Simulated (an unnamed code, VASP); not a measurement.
# Cross-check of Ba3V between VASP and the unnamed code

Wanted: the spread between two codes on one cell, functional and k mesh. The two relaxations start from unlike cells of this crystal (the structure described is the unnamed code's start), so only their ends are compared.

Program: the unnamed code. Level of theory: plane waves, with VASP 6.6.1 beside it; PBEsol. Results are calculated unless marked as measured.

## (1) The starting structure

It takes space group P-6m2 (No. 187, hexagonal). The conventional cell has a = 3.893 Å, b = 3.893 Å, c = 13.114 Å, α = 90.00°, β = 90.00°, γ = 120.00°. Nearest to Ba lie 9 Ba at 3.89 to 4.02 Å and 3 V at 3.93 Å. Ba has 12 Ba at 3.89 to 4.02 Å nearest. V has 6 V at 3.89 Å and 6 Ba at 3.93 Å nearest. Farther neighbours are not listed.

## (2) the unnamed code: relaxation of cell and atoms, PBEsol

The unnamed code runs on its PAW soft_1 files.

The relaxed volume is the usual yardstick between codes: in a stiff, nearly cubic crystal its relative difference is about their pressure difference at one cell divided by the bulk modulus.

Contents of input.yaml:

```yaml
crystal:
  lattice:
    - [3.893, 0.0, 0.0]
    - [-1.9465, 3.371436897, 0.0]
    - [0.0, 0.0, 13.114]
  atoms:
    - { symbol: Ba, position: [0.666666667, 0.333333333, 0.2545] }
    - { symbol: Ba, position: [0.666666667, 0.333333333, 0.7455] }
    - { symbol: Ba, position: [0.0, 0.0, 0.0] }
    - { symbol: V, position: [0.0, 0.0, 0.5], spin: 2.0 }
magnetization:
  spin_polarized: true
kpoints:
  mp_grid: { grid: [8, 8, 2] }
scf:
  occupations: { method: fermi_dirac, width: 0.05 }
hamiltonian:
  xc: pbesol
  pseudopotentials: { kind: paw, paw: { folder: soft_1 }, xc_functional: pbe }
relax:
  f_tol: 0.015
  max_steps: 70
  cell: {}
output:
  forces: true
  stress: true
```

Run with:

```
$ dft run input.yaml --threads 4 --pin off --max-ram 10240MiB --backend cpu --events-out ev --progress --plain --runs-dir out
```

Numbers of over 12 decimals in the logs are rounded to 6 here.

Log:

```text
Engine: dft, aarch64-unknown-linux-gnu
Pseudopotentials: kind: paw
Pseudopotential: Ba, paw, valence charge 10, recommended cutoff 420 eV (normal), soft_1/Ba.paw
Pseudopotential: V, paw, valence charge 13, recommended cutoff 420 eV (normal), soft_1/V.paw
Functional definition: PBEsol
  exchange = pbesol_x
  correlation = pbesol_c
Crystal: 4 atoms, lattice volume = 172.121 Å³
Basis set: ecut = 420 eV, 3391 PW (Γ), exchange–correlation on 54×54×180 points (8 copies of the dense FFT grid, shifted against one another)
Bands: 27, of which v1, the nominal top of the filled ones, is band 22 counted from 1 (21 counted from 0)
Symmetry: 12 space group operations
Space group: P-6m2 (ITA 187), of the structure as read, at distance tolerance 5.6e-5 Å
Magnetic group: BNS 187.209 (UNI 1439), of the structure as read, at distance tolerance 5.6e-5 Å
k-points: 20 of 128 (time reversal used)
Non-local potential: Ba, projectors of the file, l = 0: 3, l = 1: 2, l = 2: 2, l = 3: 2
Non-local potential: V, projectors of the file, l = 0: 3, l = 1: 2, l = 2: 3, l = 3: 1
PAW form: soft (Blöchl's): semilocal exchange-correlation on the pseudo side does not see the compensation charge
PAW frozen core: Ba, regenerated for the run's functional, and the local potential with it (the file was generated under x = pbe(κ = 0.804, μ = 0.219515), c = pbe(β = 0.066725))
PAW frozen core: V, regenerated for the run's functional, and the local potential with it (the file was generated under x = pbe(κ = 0.804, μ = 0.219515), c = pbe(β = 0.066725))
PAW one-centre angular grid: Ba, 194 points (default); XC on 64 Gauss nodes
PAW one-centre angular grid: V, 590 points (default); XC on 64 Gauss nodes
Initial density: superposition of atomic densities (chi_scale 0.1, normalization cell, long waves kept (reshape's long-wave potential 0.95 eV rms))
Starting moments: Σ|m| = 2 μB on 1 of 4 sites
Initial wavefunctions: pseudopotential atomic-orbital guess
Functional: x = pbesol(κ = 0.804, μ = 0.123457), c = pbesol(β = 0.046)
SCF iter   1: F=—  HF=-20469.542865 eV  |F-HF|=—  |Δ(HF+E_count)|=         —  Δρ=1.12e-1 (↑1.12e-1 ↓4.02e-2)  dr2=4.51e2  dr2_m=2.55e0  M=0.289 μB ∫|m|=0.301 μB  β_m=0.30  ethr=3.10e-3  ⟨swp⟩=10.6  Hψ=6193  notcnv=0
Mixer restart at iter 1: flushing history
preconditioner: auto → Kerker (q_TF=auto, 2.165 Å⁻¹)  [metal: Δε(μ)=0.020 eV  Ē_g=2.406 eV  σ=0.050 eV  W_gap=0.10  n_scr=38 (ndim 8)  ℏωp=9.4 eV  f_vac=0.000  D(μ)=4.86/eV (n_scr^D=38)]
spin=Collinear: Kerker preconditioning applied to the charge; magnetization (m = ρ↑ − ρ↓) channel mixes plain (no charge-response kernel on spin).
SCF iter   2: F=—  HF=-20471.680242 eV  |F-HF|=—  |Δ(HF+E_count)|=    2.14e0  Δρ=2.64e-2 (↑2.64e-2 ↓2.34e-2)  dr2=7.95e1  dr2_m=3.41e-1  M=1.999 μB ∫|m|=2.108 μB  β_m=0.32  ethr=3.10e-3  ⟨swp⟩=7.7  Hψ=6842  notcnv=0
SCF iter   3: F=—  HF=-20469.214420 eV  |F-HF|=—  |Δ(HF+E_count)|=    2.47e0  Δρ=2.53e-2 (↑2.53e-2 ↓1.44e-2)  dr2=2.47e1  dr2_m=3.33e-1  M=2.453 μB ∫|m|=2.470 μB  β_m=0.46  ethr=3.10e-3  ⟨swp⟩=7.6  Hψ=8376  notcnv=0  defer=1
automatic band count: the SCF goes on with 31 bands, as 27 were too few: the levels above may hold too much charge
SCF iter   4: F=—  HF=-20469.268707 eV  |F-HF|=—  |Δ(HF+E_count)|=   5.43e-2  Δρ=1.90e-2 (↑1.90e-2 ↓4.65e-3)  dr2=1.29e0  dr2_m=1.80e-1  M=3.088 μB ∫|m|=3.257 μB  β_m=0.73  ethr=3.10e-3  ⟨swp⟩=3.0  Hψ=3086  notcnv=0
SCF iter   5: F=—  HF=-20469.866232 eV  |F-HF|=—  |Δ(HF+E_count)|=   5.98e-1  Δρ=1.63e-2 (↑1.63e-2 ↓3.49e-3)  dr2=8.17e-1  dr2_m=1.39e-1  M=3.574 μB ∫|m|=3.956 μB  β_m=0.83  ethr=3.01e-3  ⟨swp⟩=2.5  Hψ=1996  notcnv=0  defer=1
SCF iter   6: F=—  HF=-20470.007443 eV  |F-HF|=—  |Δ(HF+E_count)|=   1.41e-1  Δρ=5.74e-3 (↑5.74e-3 ↓1.97e-3)  dr2=6.00e-2  dr2_m=2.07e-2  M=3.732 μB ∫|m|=4.303 μB  β_m=0.83  ethr=1.90e-3  ⟨swp⟩=3.0  Hψ=3073  notcnv=0  defer=24
SCF iter   7: F=—  HF=-20470.025355 eV  |F-HF|=—  |Δ(HF+E_count)|=         —  Δρ=2.47e-3 (↑2.47e-3 ↓1.14e-3)  dr2=1.52e-2  dr2_m=4.48e-3  M=3.711 μB ∫|m|=4.288 μB  β_m=0.83  ethr=1.40e-4  ⟨swp⟩=2.9  Hψ=2690  notcnv=0  defer=25
SCF iter   8: F=—  HF=-20470.027483 eV  |F-HF|=—  |Δ(HF+E_count)|=   2.13e-3  Δρ=3.78e-4 (↑3.04e-4 ↓3.78e-4)  dr2=2.39e-3  dr2_m=1.01e-4  M=3.684 μB ∫|m|=4.343 μB  β_m=0.92  ethr=3.54e-5  ⟨swp⟩=2.1  Hψ=1677  notcnv=0  defer=29
SCF iter   9: F=—  HF=-20470.028434 eV  |F-HF|=—  |Δ(HF+E_count)|=   9.51e-4  Δρ=2.16e-4 (↑2.03e-4 ↓2.16e-4)  dr2=1.22e-3  dr2_m=3.41e-5  M=3.656 μB ∫|m|=4.386 μB  β_m=0.96  ethr=5.57e-6  ⟨swp⟩=2.0  Hψ=1461  notcnv=0  defer=29
[...]
SCF 7 converged in 10 iterations: F = -20470.749487 eV  dr2 = 2.13e-8
relax step   7: F+E_penalty+E_count = -20470.74948700 eV  Δ(F+E_penalty+E_count) = -5.587e-4 eV  max|allowed force component| = 6.635e-3 eV/Å  Δτ_max = 0.0124 Å  P = -0.015 GPa  Ω = 178.997 Å³  energy of the carried Pulay correction = -3.979e-4 eV  (10 SCF iters, dr2 threshold 3.40e-8 eV, accepted)
Basis set: ecut = 420 eV, 3455 PW (Γ), exchange–correlation on 60×60×162 points (8 copies of the dense FFT grid, shifted against one another)
Initial wavefunctions: pseudopotential atomic-orbital guess (no wavefunctions were taken with the density)
[...]
preconditioner: auto → Kerker (q_TF=auto, 1.975 Å⁻¹)  [metal: Δε(μ)=0.012 eV  Ē_g=10.158 eV  σ=0.050 eV  W_gap=0.06  n_scr=24 (ndim 8)  ℏωp=14.9 eV  f_vac=0.000  D(μ)=6.75/eV (n_scr^D=50)]
spin=Collinear: Kerker preconditioning applied to the charge; magnetization (m = ρ↑ − ρ↓) channel mixes plain (no charge-response kernel on spin).
[...]
SCF iter   4: F=—  HF=-20470.750745 eV  |F-HF|=—  |Δ(HF+E_count)|=   9.83e-7  Δρ=7.65e-6 (↑7.65e-6 ↓2.08e-6)  dr2=4.85e-7  dr2_m=2.56e-8  M=3.460 μB ∫|m|=4.461 μB  β_m=0.91  ethr=8.78e-10  ⟨swp⟩=2.0  Hψ=1477  notcnv=0
SCF iter   5: F=—  HF=-20470.750745 eV  |F-HF|=—  |Δ(HF+E_count)|=   3.45e-7  Δρ=6.64e-6 (↑6.64e-6 ↓2.30e-6)  dr2=1.22e-7  dr2_m=1.29e-8  M=3.461 μB ∫|m|=4.462 μB  β_m=0.85  ethr=8.78e-10  ⟨swp⟩=2.5  Hψ=2218  notcnv=0
SCF iter   6: F=—  HF=-20470.750745 eV  |F-HF|=—  |Δ(HF+E_count)|=   1.94e-8  Δρ=4.96e-6 (↑4.96e-6 ↓1.06e-6)  dr2=6.46e-8  dr2_m=1.22e-8  M=3.460 μB ∫|m|=4.461 μB  β_m=0.72  ethr=2.84e-10  ⟨swp⟩=2.5  Hψ=2226  notcnv=0
SCF iter   7: F=—  HF=-20470.750745 eV  |F-HF|=—  |Δ(HF+E_count)|=   6.33e-8  Δρ=2.56e-6 (↑2.56e-6 ↓6.17e-7)  dr2=1.54e-8  dr2_m=3.17e-9  M=3.461 μB ∫|m|=4.461 μB  β_m=0.86  ethr=1.50e-10  ⟨swp⟩=2.0  Hψ=1485  notcnv=0
SCF iter   8: F=—  HF=-20470.750745 eV  |F-HF|=—  |Δ(HF+E_count)|=   1.89e-8  Δρ=6.95e-7 (↑6.95e-7 ↓2.77e-7)  dr2=1.04e-9  dr2_m=2.96e-10  M=3.461 μB ∫|m|=4.461 μB  β_m=0.93  ethr=3.58e-11  ⟨swp⟩=2.3  Hψ=2119  notcnv=0
SCF iter   9: F=—  HF=-20470.750742 eV  |F-HF|=—  |Δ(HF+E_count)|=   3.19e-6  Δρ=1.51e-7 (↑1.51e-7 ↓1.44e-7)  dr2=1.02e-10  dr2_m=1.69e-11  M=3.461 μB ∫|m|=4.461 μB  β_m=0.87  ethr=2.41e-12  ⟨swp⟩=2.6  Hψ=2235  notcnv=0
SCF iter  10: F=—  HF=-20470.750742 eV  |F-HF|=—  |Δ(HF+E_count)|=  2.04e-10  Δρ=1.21e-7 (↑1.21e-7 ↓8.31e-8)  dr2=4.43e-11  dr2_m=1.00e-11  M=3.461 μB ∫|m|=4.461 μB  β_m=0.93  ethr=1.00e-12  ⟨swp⟩=1.7  Hψ=1309  notcnv=0
SCF iter  11: F=—  HF=-20470.750742 eV  |F-HF|=—  |Δ(HF+E_count)|=  1.24e-10  Δρ=2.06e-8 (↑2.06e-8 ↓1.52e-8)  dr2=1.28e-12  dr2_m=4.04e-13  M=3.461 μB ∫|m|=4.461 μB  β_m=0.97  ethr=1.00e-12  ⟨swp⟩=2.0  Hψ=1460  notcnv=0
SCF iter  12: F=—  HF=-20470.750742 eV  |F-HF|=—  |Δ(HF+E_count)|=  3.64e-12  Δρ=8.69e-8 (↑8.69e-8 ↓7.36e-9)  dr2=4.17e-11  dr2_m=2.92e-12  M=3.461 μB ∫|m|=4.461 μB  β_m=0.98  ethr=1.00e-12  ⟨swp⟩=1.0  Hψ=1240  notcnv=0
SCF iter  13: F=-20470.750742 eV  HF=-20470.750742 eV  |F-HF|=3.64e-12  |Δ(HF+E_count)|=  3.64e-12  Δρ=5.66e-8 (↑5.66e-8 ↓4.24e-9)  dr2=1.54e-11  dr2_m=1.28e-12  M=3.461 μB ∫|m|=4.461 μB  ethr=1.00e-12  ⟨swp⟩=2.0  Hψ=3006  notcnv=0
SCF 8 converged in 13 iterations: F = -20470.750742 eV  dr2 = 1.54e-11
relax step   8: F+E_penalty+E_count = -20470.75074186 eV  Δ(F+E_penalty+E_count) = -1.255e-3 eV  max|allowed force component| = 6.731e-3 eV/Å  Δτ_max = 0.0000 Å  P = -0.003 GPa  Ω = 178.997 Å³  stress off target by 1.97e-2 GPa  SCF on the basis re-selected at this cell (its energy is not comparable with the rows above)  (13 SCF iters)
basis re-selected at this cell: Δ(F+E_penalty+E_count) = -1.255e-3 eV, ΔP = +0.012 GPa vs the last step (what re-selecting the basis moved, of the pressure what is left beyond the Pulay correction that the steps carried, after the strain that the cell walked since its last selection, with what the two solves' SCF thresholds leave and, on support functions, any second-order correction that the steps lacked; it is no measure of the basis error at this ecutwfc). The dense FFT grid was sized anew with the basis: this SCF ran on 30×30×81 points, the steps before it on 27×27×90, so part of this shift can come from that change (see relax.cell in the input reference). [rest of the remark cut]
SCF converged after 13 iterations
Magnetization: 3.4608 μB (23.2304 up, 19.7696 down)
Absolute magnetization: 4.4650 μB (∫|ρ↑−ρ↓|, with the PAW one-centre terms)
Spin contamination: 0.5485 ħ² per cell (⟨S²⟩ above its minimum at these occupations)
Per-site moments (μB) at R_I (Å): [(0.053692, 1.391768), (0.053692, 1.391768), (-0.130582, 1.711498), (3.235310, 1.391768)]
Free energy (F): -20470.750742 eV
Harris-Foulkes:  -20470.750742 eV  (|F-HF|=3.64e-12)
Internal energy: -20470.695130 eV  (E = F + TS)
E sigma→0 (E₀):  -20470.722936 eV
Entropy (-TS):   -0.055612 eV (-13.903 meV/atom)
Fermi energy:    7.437023 eV
--- Per-component energies (eV) ---
  E_band       = -453.249851
  E_kinetic    = 769.382677
  E_local      = -3366.437446  (includes V_loc(G=0)·N_el)
  E_nonlocal   = 373.931226
  E_hartree    = 1318.160647
  E_xc         = -696.642261
  E_vxc        = -520.414701  (∫ρ·V_xc dr)
  E_paw        = -16434.085347  (= ΣΔE_a)
  E_vpaw       = -346.033702  (= ΣTr[D̂ρ^β])
  E_aug_tail   = 0.001040  (compensation charges beyond the density's cutoff)
  E_ewald      = -2435.609658
  E_core_change = 0.603992  (= ΣΔE_core)
  E_smearing   = -0.055612  (= −TS)
  E_closure    = -0.000000  (closes the sum)
  Σ components = -20470.750742   (vs F -20470.750742, Δ=0.00e0)
--- Forces (eV/Å), atoms counted from 1 ---
  atom   1  Ba     0.00000000    -0.00000000     0.00673103
  atom   2  Ba     0.00000000    -0.00000000    -0.00673103
  atom   3  Ba     0.00000000     0.00000000    -0.00000000
  atom   4  V      0.00000000    -0.00000000    -0.00000000
  max |Σ_I F_I| component: 1.30e-16 eV/Å
--- Stress (GPa, compression-positive) ---
        0.005886       0.000000       0.000000
        0.000000       0.005886       0.000000
        0.000000       0.000000      -0.019688
  P = ⅓ Tr σ = -0.0026 GPa (-0.026 kbar)
--- Relaxed structure (7 steps of the walk, 7 accepted, 1 SCFs on fresh bases) ---
  F+E_penalty+E_count = -20470.75074186 eV   max|allowed force component| = 6.731e-3 eV/Å   (the final SCF, on the basis selected at the relaxed cell)
  cell:  # Å, volume = 178.9970 Å³
    - [4.149087, 0, 0]
    - [-2.074544, 3.593215, -1.165573429389797e-18]
    - [0.0, -4.533773112221504e-18, 12.006323]
  atoms:
    - { symbol: Ba, position: [0.666667, 0.333333, 0.302103] }
    - { symbol: Ba, position: [0.666667, 0.333333, 0.697897] }
    - { symbol: Ba, position: [-2.7755575615628914e-17, 1.8503717085702416e-17, 5.291210846352933e-19] }
    - { symbol: V, position: [-2.775557561562892e-17, 1.8503717085702404e-17, 0.5] }
```

Run time: 44 s. Hardware: 4 threads of Arm Neoverse V2, shared host; peak memory 0.57 GiB.

[end of part 1 of 2]

[Lines on the potential files, build, host, timing and source positions are cut from VASP's logs without a mark.]

[Logs are printed without paths, hosts, clocks, repeated set-up lines and the standing remarks that a program may print on its own settings, such as how far it seeks lower states.]

[Hosts, paths, dates, database ids (printed as entryN), source tags and the programs' standing remarks are cut or masked in the printed files.]

[VASP runs that did not converge can be left out without a line of their own.]
